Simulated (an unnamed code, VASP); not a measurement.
## TiTe2 in two plane-wave programs

One calculation is typed for both programs; each brings its own data sets. How far apart do they land? The cell is taken from a series of runs on this material, whose earlier steps may have relaxed, scaled, displaced or heated it; both programs get it as it stands.

Calculated with the unnamed code; plane waves, with VASP 6.6.1 beside it; LDA.

**1. Starting point**

The cell holds 3 atoms: 1 Ti and 2 Te. Cell: a = 3.608 Å, b = 3.608 Å, c = 31.000 Å, α = 90.0°, β = 90.0°, γ = 120.0°. Vacuum lies along c.

**2. The unnamed code: zone-centre phonons, LDA**

The unnamed code runs on its default PAW (the set named soft_2) files.

Second derivatives magnify differences that forces hide, and they need a tight electronic threshold.

File input.yaml:

```yaml
crystal:
  lattice:
    - [3.6083783225, 0.0, 0.0]
    - [-1.8041891613, 3.1249472937, 0.0]
    - [0.0, 0.0, 31.0]
  atoms:
    - { symbol: Ti, position: [0.3333333333, 0.6666666667, 0.3225806452] }
    - { symbol: Te, position: [0.6666666667, 0.3333333333, 0.3800757933] }
    - { symbol: Te, position: [0.6666666667, 0.3333333333, 0.265085497] }
  periodic: [true, true, false]
kpoints:
  mp_grid: { grid: [15, 15, 1] }
hamiltonian:
  xc: lda
scf:
  occupations: { method: methfessel_paxton, width: 0.15 }
output:
  eigenvalues: true
phonons:
  method: dfpt
```

Started as:

```bash
$ dft run input.yaml --threads 8 --pin off --max-ram 14336MiB --backend cpu --events-out ev --progress --plain --runs-dir out
```

Numbers of over 12 decimals in the logs are rounded to 6 here.

The log of the run:

```text
Warning: crystal.symmetry: narrowed to the stabiliser of the run's FFT grids — unitary ops 12 → 6. A phonons.method: dfpt run fills in the rows of the dynamical matrix that it does not solve by its symmetry operations, which is exact only for operations that map its FFT grids onto themselves: filled in by any other, the frequencies could depend on the order in which like atoms are typed, or, by more than the grids' own error, on where the crystal sits among the grids' points. Excluded: 6 operations. The run can therefore solve more perturbations, solve them on more k-points, or both, and cost more. [rest of the remark cut]
Engine: dft, aarch64-unknown-linux-gnu
Pseudopotentials: kind: paw
Pseudopotential: Ti, paw, valence charge 12, recommended cutoff 420 eV (normal), Ti.paw
Pseudopotential: Te, paw, valence charge 16, recommended cutoff 420 eV (normal), Te.paw
Functional definition: SPW92
  exchange = slater_x
  correlation = pw_c
Crystal: 3 atoms, lattice volume = 349.556 Å³
Basis set: ecut = 420 eV, 6715 PW (Γ), exchange–correlation on 50×50×432 points (8 copies of the dense FFT grid, shifted against one another)
Bands: 27, of which v1, the nominal top of the filled ones, is band 22 counted from 1 (21 counted from 0)
Symmetry: 12 space group operations
k-points: 64 of 225 (irreducible under 2 space group operations, time reversal used)
Non-local potential: Ti, projectors of the file, l = 0: 3, l = 1: 2, l = 2: 3, l = 3: 1
Non-local potential: Te, projectors of the file, l = 0: 2, l = 1: 2, l = 2: 2, l = 3: 2
PAW form: soft (Blöchl's): semilocal exchange-correlation on the pseudo side does not see the compensation charge
PAW frozen core: Ti, regenerated for the run's functional, and the local potential with it (the file was generated under x = pbe(κ = 0.804, μ = 0.219515), c = pbe(β = 0.066725))
PAW frozen core: Te, regenerated for the run's functional, and the local potential with it (the file was generated under x = pbe(κ = 0.804, μ = 0.219515), c = pbe(β = 0.066725))
PAW one-centre angular grid: Ti, 590 points (default); XC on 64 Gauss nodes
PAW one-centre angular grid: Te, 590 points (default); XC on 64 Gauss nodes
Initial density: superposition of atomic densities (neutral atoms: chi_scale 0, normalization atom), corrected by the library's trained network
Initial wavefunctions: pseudopotential atomic-orbital guess
Functional: x = slater, c = lda
SCF iter   1: F=—  HF=-16106.310253 eV  |F-HF|=—  |Δ(HF+E_count)|=         —  Δρ=4.60e-3  dr2=1.59e-1  ethr=1.77e-3  ⟨swp⟩=12.5  Hψ=11366  notcnv=0
preconditioner: auto → LDOS  [metal: Δε(μ)=0.026 eV  Ē_g=6.444 eV  σ=0.150 eV  W_gap=0.14  n_scr=18 (ndim 8)  ℏωp=7.9 eV  f_vac=0.753  D(μ)=1.32/eV (n_scr^D=8)  β→1.0]
SCF iter   2: F=—  HF=-16106.326331 eV  |F-HF|=—  |Δ(HF+E_count)|=   1.61e-2  S|Δr|=    0.00e0  Δρ=5.52e-3  dr2=3.80e-1  ethr=3.61e-4  ⟨swp⟩=3.1  Hψ=3562  notcnv=0  defer=1  recentre
SCF iter   3: F=—  HF=-16106.293097 eV  |F-HF|=—  |Δ(HF+E_count)|=   3.32e-2  S|Δr|=    0.00e0  Δρ=1.67e-3  dr2=2.68e-2  ethr=3.61e-4  ⟨swp⟩=2.8  Hψ=2645  notcnv=0  defer=1
SCF iter   4: F=—  HF=-16106.290745 eV  |F-HF|=—  |Δ(HF+E_count)|=   2.35e-3  S|Δr|=    0.00e0  Δρ=1.77e-4  dr2=4.14e-4  ethr=6.08e-5  ⟨swp⟩=2.9  Hψ=2593  notcnv=0  defer=1
SCF iter   5: F=—  HF=-16106.290661 eV  |F-HF|=—  |Δ(HF+E_count)|=   8.36e-5  S|Δr|=    0.00e0  Δρ=7.87e-5  dr2=2.46e-5  ethr=9.41e-7  ⟨swp⟩=3.9  Hψ=3227  notcnv=0  defer=1
SCF iter   6: F=—  HF=-16106.290664 eV  |F-HF|=—  |Δ(HF+E_count)|=   2.80e-6  S|Δr|=    0.00e0  Δρ=2.01e-5  dr2=1.21e-6  ethr=5.58e-8  ⟨swp⟩=3.2  Hψ=3417  notcnv=0  defer=1
SCF iter   7: F=—  HF=-16106.290715 eV  |F-HF|=—  |Δ(HF+E_count)|=   5.06e-5  S|Δr|=    0.00e0  Δρ=6.64e-6  dr2=3.09e-7  ethr=2.75e-9  ⟨swp⟩=2.9  Hψ=3528  notcnv=0
SCF iter   8: F=—  HF=-16106.290715 eV  |F-HF|=—  |Δ(HF+E_count)|=   1.19e-7  S|Δr|=    0.00e0  Δρ=1.76e-6  dr2=9.44e-9  ethr=7.02e-10  ⟨swp⟩=3.8  Hψ=3854  notcnv=0
SCF iter   9: F=—  HF=-16106.290715 eV  |F-HF|=—  |Δ(HF+E_count)|=   2.02e-8  S|Δr|=    0.00e0  Δρ=4.00e-7  dr2=6.86e-10  ethr=2.15e-11  ⟨swp⟩=3.1  Hψ=3680  notcnv=0
SCF iter  10: F=—  HF=-16106.290715 eV  |F-HF|=—  |Δ(HF+E_count)|=   1.89e-9  S|Δr|=    0.00e0  Δρ=6.06e-8  dr2=1.47e-11  ethr=1.56e-12  ⟨swp⟩=3.3  Hψ=3957  notcnv=0
SCF iter  11: F=-16106.290715 eV  HF=-16106.290715 eV  |F-HF|=7.28e-12  |Δ(HF+E_count)|=  6.53e-10  S|Δr|=    0.00e0  Δρ=1.26e-8  dr2=3.91e-13  ethr=1.00e-12  ⟨swp⟩=13.3  Hψ=11588  notcnv=0
SCF 1 converged in 11 iterations: F = -16106.290715 eV  dr2 = 3.91e-13
  greatest PAW one-centre occupation: 0.999 electrons in one spin orbital (limit 2), on the Te atom at site 2 (counted from 0), in its partial waves of l = 2
DFPT response loops at Γ: preconditioner auto → none (partly filled bands, converged f_vac=0.749); β = 0.50; Broyden in place of MSR1
SCF converged after 11 iterations
Stability not checked: this state was not tested for a lower state beside it, because cold or Methfessel-Paxton smearing, or corrected tetrahedra, fill the levels in a way that the test cannot read (fill_not_monotonic; see scf.lower_state_search)
Free energy (F): -16106.290715 eV
Harris-Foulkes:  -16106.290715 eV  (|F-HF|=7.28e-12)
Internal energy: -16106.291019 eV  (E = F + TS)
E sigma→0 (E₀):  -16106.290791 eV
Entropy (-TS):   0.000304 eV (0.101 meV/atom)
Fermi energy:    -5.384844 eV
--- Per-component energies (eV) ---
  E_band       = -1335.418656
  E_kinetic    = 638.330619
  E_local      = -94964.543327  (includes V_loc(G=0)·N_el)
  E_nonlocal   = -596.514523
  E_hartree    = 47428.903536
  E_xc         = -345.466068
  E_vxc        = -332.812619  (∫ρ·V_xc dr)
  E_paw        = -10019.748560  (= ΣΔE_a)
  E_vpaw       = -937.685522  (= ΣTr[D̂ρ^β])
  E_aug_tail   = -0.000355  (compensation charges beyond the density's cutoff)
  E_ewald      = 41751.064386
  E_core_change = 1.683273  (= ΣΔE_core)
  E_smearing   = 0.000304  (= −TS)
  E_closure    = -0.000000  (closes the sum)
  Σ components = -16106.290715   (vs F -16106.290715, Δ=0.00e0)
--- Band table (eV; the first three rows and the last of 64) ---
  k-point 0: bands = [... 18 lower, -6.0865, -6.0865, -5.2941, -5.2941, -4.7546, -2.2768, -2.2768, -2.1318, ... 1 higher]
  k-point 1: bands = [... 18 lower, -6.2596, -6.0611, -5.3772, -5.3771, -4.7629, -2.5123, -2.4391, -2.2449, ... 1 higher]
  k-point 2: bands = [... 18 lower, -6.7496, -5.9896, -5.6666, -5.5940, -4.8108, -2.9659, -2.8902, -2.5271, ... 1 higher]
  k-point 63: bands = [... 18 lower, -8.1785, -7.3576, -7.2847, -6.1338, -4.9009, -3.5257, -3.4032, -2.9410, ... 1 higher]
--- Phonons (Γ-DFPT): 6 representative perturbations + reference, on 64 of 225 k-points (Σ response iterations 29) ---
  ASR residual: 7.175e-5 → 0.000e0 eV/Å²; symmetrization residual: 3.948e-5 eV/Å²
  The last average, over the group as it would stand without the narrowing to the FFT grids, took up to 8.565e-6 eV/Å² of the zone centre's force constants
  ASR residual per site (eV/Å²): 6.99e-5 7.18e-5 5.55e-5
  Γ frequencies (cm⁻¹): 0.00 0.00 0.00 64.46 64.46 100.39 100.39 150.52 259.67
  non-analytic LO–TO correction: not included (Born effective charges unavailable; polar crystals: no LO–TO splitting at Γ)
```

Elapsed: 89 s, on 8 threads of Arm Neoverse V1, shared host.

(Continued in part 2 of 2.)

[Lines on the potential files, build, host, timing and source positions are cut from VASP's logs without a mark.]

[Logs are printed without paths, hosts, clocks, repeated set-up lines and the standing remarks that a program may print on its own settings, such as how far it seeks lower states.]

[Hosts, paths, dates, database ids (printed as entryN), source tags and the programs' standing remarks are cut or masked in the printed files.]

[VASP runs that did not converge can be left out without a line of their own.]
